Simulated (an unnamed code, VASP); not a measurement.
# GeCl (Cl-GeGe-Cl chair 3 layers, AA): VASP beside the unnamed code

One calculation is typed for both programs; each brings its own data sets. How far apart do they land? The structure shown is the start of the unnamed-code relaxation below; VASP solves that cell, so the two are compared at the walk's first step.

Calculated with the unnamed code; plane waves, with VASP 6.6.1 beside it; PBE with D3(BJ).

### Step 1. Set-up

The cell holds 12 atoms: 6 Cl and 6 Ge. Cell: a = 3.960 Å, b = 3.960 Å, c = 74.820 Å, α = 90.0°, β = 90.0°, γ = 120.0°. Vacuum lies along c.

### Step 2. The unnamed code: relaxation, PBE with D3(BJ)

The unnamed code runs on its default PAW (the set named soft_2) files.

The two programs are compared at the cell with which this relaxation starts, whose forces are those of its first step.

input.yaml

```yaml
crystal:
  lattice:
    - [3.96, 0.0, 0.0]
    - [-1.98, 3.429460599, 0.0]
    - [0.0, 0.0, 74.8200000003]
  atoms:
    - { symbol: Cl, position: [0.6666666667, 0.3333333333, 0.3535151029] }
    - { symbol: Ge, position: [0.6666666667, 0.3333333333, 0.3831863138] }
    - { symbol: Ge, position: [0.3333333333, 0.6666666667, 0.3938786421] }
    - { symbol: Cl, position: [0.3333333333, 0.6666666667, 0.423549853] }
    - { symbol: Cl, position: [0.6666666667, 0.3333333333, 0.464982625] }
    - { symbol: Ge, position: [0.6666666667, 0.3333333333, 0.4946538359] }
    - { symbol: Ge, position: [0.3333333333, 0.6666666667, 0.5053461641] }
    - { symbol: Cl, position: [0.3333333333, 0.6666666667, 0.535017375] }
    - { symbol: Cl, position: [0.6666666667, 0.3333333333, 0.576450147] }
    - { symbol: Ge, position: [0.6666666667, 0.3333333333, 0.6061213579] }
    - { symbol: Ge, position: [0.3333333333, 0.6666666667, 0.6168136862] }
    - { symbol: Cl, position: [0.3333333333, 0.6666666667, 0.6464848971] }
  periodic: [true, true, false]
kpoints:
  mp_grid: { grid: [12, 12, 1] }
hamiltonian:
  xc: pbe
  dispersion: d3bj
scf:
  occupations: { method: fermi_dirac, width: 0.05 }
  convergence: { dr2_threshold: 1.0e-09 }
relax:
  f_tol: 0.004
  max_steps: 90
  cell: {}
output:
  write_potential: true
  write_density: true
  volumetric_format: npy
```

The run is started by

```
$ dft run input.yaml --threads 4 --pin off --max-ram 12288MiB --backend cpu --events-out ev --progress --plain --runs-dir out
```

Numbers of over 12 decimals in the logs are rounded to 6 here.

The program printed:

```text
Warning: relax.cell: scf.convergence.dr2_threshold = 1e-9 eV is looser than the 1.17775642098e-10 eV advised for a relaxation that steers and ends on the stress (1e-10 eV for each atom of the cell: 12, times the square of relax.cell.stress_2d_tol = 0.05 N/m over 31.9 Å (the atoms' height at the walk's start and 5 Å past either face), 1.566e-2 GPa, over a crystal's default 0.05). What an SCF threshold leaves in a stress goes as its square root, and in the free energy as the threshold itself, and one threshold admits the most on a small cell: [figures from the program's tests cut] Set scf.convergence.dr2_threshold to 1.17775642098e-10 eV or tighter. [rest of the remark cut]
Engine: dft, aarch64-unknown-linux-gnu
Pseudopotentials: kind: paw
Pseudopotential: Cl, paw, valence charge 7, recommended cutoff 420 eV (normal), Cl.paw
Pseudopotential: Ge, paw, valence charge 14, recommended cutoff 420 eV (normal), Ge.paw
Functional definition: PBE
  parameter kappa = 0.804
  parameter beta = 0.066725
  exchange = pbe_x(kappa = kappa, mu = beta*pi^2/3)
  correlation = pbe_c(beta = beta)
Crystal: 12 atoms, lattice volume = 1016.105 Å³
Basis set: ecut = 420 eV, 20123 PW (Γ), exchange–correlation on 54×54×1024 points (8 copies of the dense FFT grid, shifted against one another)
Bands: 76, of which v1, the nominal top of the filled ones, is band 63 counted from 1 (62 counted from 0)
Symmetry: 12 space group operations
Space group: P-3m1 (ITA 164), of the structure as read, at distance tolerance 1.0e-4 Å
k-points: 19 of 144
Non-local potential: Cl, projectors of the file, l = 0: 2, l = 1: 2, l = 2: 2
Non-local potential: Ge, projectors of the file, l = 0: 2, l = 1: 2, l = 2: 3, l = 3: 1
PAW form: soft (Blöchl's): semilocal exchange-correlation on the pseudo side does not see the compensation charge
PAW one-centre angular grid: Cl, 110 points (default); XC on 64 Gauss nodes
PAW one-centre angular grid: Ge, 590 points (default); XC on 64 Gauss nodes
Initial density: superposition of atomic densities (neutral atoms: chi_scale 0, normalization atom), corrected by the library's trained network
Initial wavefunctions: pseudopotential atomic-orbital guess
Functional: x = pbe(κ = 0.804, μ = 0.219515), c = pbe(β = 0.066725)
SCF iter   1: F=—  HF=-32255.156808 eV  |F-HF|=—  |Δ(HF+E_count)|=         —  Δρ=1.42e-3  dr2=7.67e-2  ethr=1.77e-3  ⟨swp⟩=10.8  Hψ=7664  notcnv=0  defer=11
preconditioner: auto → Resta (q_TF=auto, 1.927 Å⁻¹)  ε∞=1.9  [insulator: Δε(μ)=0.853 eV  Ē_g=9.940 eV  σ=0.050 eV  W_gap=1.00  n_scr=134 (ndim 8)  ℏωp=9.5 eV  f_vac=0.671  D(μ)=0.00/eV (n_scr^D=0)  ε∞_Penn≈1.9  vacuum switching on, ρ_ref=7.2e-3 e/Å³]
SCF iter   2: F=—  HF=-32255.138020 eV  |F-HF|=—  |Δ(HF+E_count)|=   1.88e-2  Δρ=9.12e-4  dr2=1.48e-2  ethr=6.08e-5  ⟨swp⟩=3.2  Hψ=3347  notcnv=0  defer=79
SCF iter   3: F=—  HF=-32255.134926 eV  |F-HF|=—  |Δ(HF+E_count)|=   3.09e-3  Δρ=3.30e-4  dr2=2.55e-3  ethr=1.17e-5  ⟨swp⟩=3.9  Hψ=3076  notcnv=0  defer=79
SCF iter   4: F=—  HF=-32255.134981 eV  |F-HF|=—  |Δ(HF+E_count)|=   5.53e-5  Δρ=2.09e-4  dr2=2.10e-3  ethr=2.02e-6  ⟨swp⟩=3.5  Hψ=2929  notcnv=0  defer=79
SCF iter   5: F=—  HF=-32255.134742 eV  |F-HF|=—  |Δ(HF+E_count)|=   2.39e-4  Δρ=6.77e-5  dr2=4.07e-5  ethr=1.67e-6  ⟨swp⟩=2.2  Hψ=1580  notcnv=0  defer=79
SCF iter   6: F=—  HF=-32255.134580 eV  |F-HF|=—  |Δ(HF+E_count)|=   1.62e-4  Δρ=4.09e-5  dr2=1.21e-5  ethr=3.23e-8  ⟨swp⟩=3.0  Hψ=3066  notcnv=0  defer=79
SCF iter   7: F=—  HF=-32255.134576 eV  |F-HF|=—  |Δ(HF+E_count)|=   3.83e-6  Δρ=1.44e-5  dr2=1.58e-6  ethr=9.62e-9  ⟨swp⟩=2.1  Hψ=2679  notcnv=0  defer=79
SCF iter   8: F=—  HF=-32255.134817 eV  |F-HF|=—  |Δ(HF+E_count)|=   2.41e-4  Δρ=4.37e-6  dr2=1.61e-7  ethr=1.25e-9  ⟨swp⟩=3.0  Hψ=3127  notcnv=0  defer=79
SCF iter   9: F=—  HF=-32255.134816 eV  |F-HF|=—  |Δ(HF+E_count)|=   7.03e-8  Δρ=1.27e-6  dr2=1.42e-8  ethr=1.28e-10  ⟨swp⟩=3.2  Hψ=3157  notcnv=0  defer=79
SCF iter  10: F=—  HF=-32255.134816 eV  |F-HF|=—  |Δ(HF+E_count)|=   1.16e-9  Δρ=3.95e-7  dr2=1.93e-9  ethr=1.13e-11  ⟨swp⟩=2.6  Hψ=2809  notcnv=0  defer=79
SCF iter  11: F=-32255.134816 eV  HF=-32255.134816 eV  |F-HF|=6.84e-10  |Δ(HF+E_count)|=  5.46e-11  Δρ=1.35e-7  dr2=2.51e-10  ethr=1.00e-12  ⟨swp⟩=9.6  Hψ=9508  notcnv=0
SCF 1 converged in 11 iterations: F = -32255.134816 eV  dr2 = 2.51e-10
[...]
WARN: The output density's exchange-correlation potential varies sharply where the density is thin. Do not read a vacuum level from v_tot or v_xc, or from such a field of the output density. On a cell that repeats whose density bears no net charge and no dipole along the vacuum's axis use v_es (v_loc + v_h of the components); under efield.dipole_correction with no amplitude use v_es + v_field, which holds any externa [...]
SCF converged after 5 iterations
Free energy (F): -32255.589929 eV
Harris-Foulkes:  -32255.589929 eV  (|F-HF|=3.25e-8)
Internal energy: -32255.586674 eV  (E = F + TS)
E sigma→0 (E₀):  -32255.588301 eV
Entropy (-TS):   -0.003255 eV (-0.271 meV/atom)
Fermi energy:    -6.059089 eV
--- Per-component energies (eV) ---
  E_band       = -2642.375600
  E_kinetic    = 1627.014209
  E_local      = -1092872.848791  (includes V_loc(G=0)·N_el)
  E_nonlocal   = 2682.560272
  E_hartree    = 544444.703074
  E_xc         = -1090.873279
  E_vxc        = -1112.286429  (∫ρ·V_xc dr)
  E_paw        = -16073.757426  (= ΣΔE_a)
  E_vpaw       = -1856.217744  (= ΣTr[D̂ρ^β])
  E_aug_tail   = 0.002498  (compensation charges beyond the density's cutoff)
  E_ewald      = 529029.699161
  E_disp       = -2.086393  (pairwise vdW)
  E_smearing   = -0.003255  (= −TS)
  E_closure    = 0.000000  (closes the sum)
  Σ components = -32255.589929   (vs F -32255.589929, Δ=0.00e0)
--- Forces (eV/Å), atoms counted from 1 ---
  atom   1  Cl    -0.00000000     0.00000000     0.00013533
  atom   2  Ge     0.00000000     0.00000000    -0.00072707
  atom   3  Ge     0.00000000    -0.00000000     0.00103017
  atom   4  Cl     0.00000000     0.00000000    -0.00008802
  atom   5  Cl    -0.00000000    -0.00000000     0.00015348
  atom   6  Ge     0.00000000     0.00000000    -0.00089875
  atom   7  Ge     0.00000000    -0.00000000     0.00089875
  atom   8  Cl     0.00000000     0.00000000    -0.00015348
  atom   9  Cl    -0.00000000    -0.00000000     0.00008802
  atom  10  Ge     0.00000000     0.00000000    -0.00103017
  atom  11  Ge    -0.00000000    -0.00000000     0.00072707
  atom  12  Cl     0.00000000    -0.00000000    -0.00013533
  max |Σ_I F_I| component: 1.85e-17 eV/Å
--- 2D stress c σ (N/m, compression-positive) ---
        0.000772       0.000000       0.000000
        0.000000       0.000772      -0.000000
        0.000000      -0.000000       0.000000
  P = ½ c Tr σ = 0.0008 N/m
--- Band table (eV; the first three rows and the last of 19) ---
  k-point 0: bands = [... 59 lower, -6.1774, -6.1774, -6.1568, -6.1568, -6.0165, -6.0021, -5.9946, -4.3416, ... 9 higher]
  k-point 1: bands = [... 59 lower, -7.0149, -6.3093, -6.2802, -6.2564, -5.0778, -5.0622, -5.0508, -4.2543, ... 9 higher]
  k-point 2: bands = [... 59 lower, -7.6339, -6.5488, -6.5103, -6.4776, -4.4145, -4.3918, -4.3743, -4.0285, ... 9 higher]
  k-point 18: bands = [... 59 lower, -8.4350, -8.0083, -7.8735, -7.7586, -2.5661, -2.5661, -2.4383, -2.4383, ... 9 higher]
  the weakly bound empty levels are not read free of the cell's end (no_gap_told)
--- Relaxed structure (8 steps of the walk, 8 accepted, 2 SCFs on fresh bases) ---
  F+E_penalty+E_count = -32255.58992867 eV   max|allowed force component| = 1.030e-3 eV/Å   (the final SCF, on the basis selected at the relaxed cell)
  cell:  # Å, volume = 1113.9145 Å³
    - [4.146214, 0.0, 0]
    - [-2.073107, 3.590727, 0]
    - [0, 0, 74.8200000003]
  atoms:
    - { symbol: Cl, position: [0.666667, 0.333333, 0.361386] }
    - { symbol: Ge, position: [0.666667, 0.333333, 0.390508] }
    - { symbol: Ge, position: [0.333333, 0.666667, 0.399754] }
    - { symbol: Cl, position: [0.333333, 0.666667, 0.428871] }
    - { symbol: Cl, position: [0.666667, 0.333333, 0.466268] }
    - { symbol: Ge, position: [0.666667, 0.333333, 0.495386] }
    - { symbol: Ge, position: [0.333333, 0.666667, 0.504614] }
    - { symbol: Cl, position: [0.333333, 0.666667, 0.533732] }
    - { symbol: Cl, position: [0.666667, 0.333333, 0.571129] }
    - { symbol: Ge, position: [0.666667, 0.333333, 0.600246] }
    - { symbol: Ge, position: [0.333333, 0.666667, 0.609492] }
    - { symbol: Cl, position: [0.333333, 0.666667, 0.638614] }
```

Wall time 4.6 min (4 threads of Arm Neoverse V1, shared host); peak memory 3 GiB.

[end of part 1 of 2]

[Lines on the potential files, build, host, timing and source positions are cut from VASP's logs without a mark.]

[Logs are printed without paths, hosts, clocks, repeated set-up lines and the standing remarks that a program may print on its own settings, such as how far it seeks lower states.]

[Hosts, paths, dates, database ids (printed as entryN), source tags and the programs' standing remarks are cut or masked in the printed files.]

[VASP runs that did not converge can be left out without a line of their own.]
